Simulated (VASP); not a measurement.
VASP runs on CuCl (zinc blende) share one base input (PBE GGA, plane waves, VASP's PBE PAW potentials (set 64)) and change the settings named in each case.

File POSCAR:
```
CuCl
3.8254480
  0.0000000000   0.7071067232   0.7071067232
  0.7071067232   0.0000000000   0.7071067232
  0.7071067232   0.7071067232   0.0000000000
Cu Cl
1 1
Direct
  0.0000000000   0.0000000000   0.0000000000
  0.2500000000   0.2500000000   0.2500000000
```

### INCAR
```
SYSTEM=CuCl
PREC=Accurate; ENCUT=400; LREAL=F
LASPH=T
EDIFF=1E-6; NELM=100; ALGO=Normal
LMAXMIX=4
ISMEAR=0; SIGMA=0.05
GGA=PE
ISIF=2
LWAVE=F; LCHARG=F
```

### KPOINTS
```
Automatic mesh
0
Gamma
8 8 8
0 0 0
```

POTCAR, in this order: Cu Cl (PBE.64 set). Program: vasp_std.

```
change                               pressure (GPa)  electronic steps
-----------------------------------  --------------  ----------------
base run                                       0.22                13
AMIX = 0.1, BMIX = 3.0, IMIX = 1               2.13                45
AMIX = 0.2, BMIX = 1.0, IMIX = 1               0.26                32
AMIX = 0.05, BMIX = 1.0, IMIX = 1              2.84                53
AMIX = 1.0, BMIX = 0.0001, IMIX = 4            0.22                14
AMIX = 0.2, BMIX = 3.0, IMIX = 1               0.25                62
```
  The base run's pressure lies -0.34 GPa from that at 775 eV (Pulay error).
  Mixing settings don't change the self-consistent pressure. With IMIX = 1 and small AMIX, the energy changes so little per step that EDIFF is met before the density is self-consistent, so the pressures of 2.13 and 2.84 GPa are convergence artefacts.

Left out are runs that ran out of time, are held back, or changed the cell or the kind of run, fixed moments of cells without a moment, rows past the twelfth, gaps on odd meshes, pressures of charged cells and columns that move by less than the noise.

The compound is CuCl in the zinc blende structure. The cell was not relaxed at this level.
